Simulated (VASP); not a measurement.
Level of theory: LDA (Ceperley-Alder, Perdew-Zunger), VASP's LDA PAW potentials (set 64) (plane waves; VASP 6.6.1).

VASP ran on this input.

### KPOINTS
```
Automatic mesh
0
Gamma
10 10 10
0 0 0
```

**POSCAR**
```
LiHg
1
    3.1956434276     0.0000000000     0.0000000000
    0.0000000000     3.1956434276     0.0000000000
    0.0000000000     0.0000000000     3.1956434276
Li Hg
1 1
Direct
  0.5000000000   0.5000000000   0.5000000000
  0.0000000000   0.0000000000   0.0000000000
```

### INCAR
```
SYSTEM = LiHg
PREC = Accurate; ENCUT = 520; LREAL = F
LASPH = T
EDIFF = 1E-8; NELM = 100; ALGO = Normal
LMAXMIX = 6
ISMEAR = 1; SIGMA = 0.1
IBRION = 1; NSW = 30; ISIF = 2
EDIFFG = -0.001
LWAVE = F; LCHARG = F
```

POTCAR, in this order: Li_sv Hg (LDA.64 set). Program: vasp_std.

Question: What will the output report for the number of irreducible k-points (NKPTS), largest plane-wave count, number of space-group operations, FFT grid (NGX, NGY, NGZ)?

Answer: 
- number of irreducible k-points (NKPTS) = 56
- largest plane-wave count = 912
- number of space-group operations = 48
- FFT grid (NGX, NGY, NGZ) = 24 × 24 × 24

The structure comes from a computed database's LiHg entry (Pm-3m); how it stands against other phases isn't given here. It was relaxed first, which changed the volume by -9 %. The start is the result of an earlier pass. The electron count is odd and the run is not spin-polarised, which forces a metal.
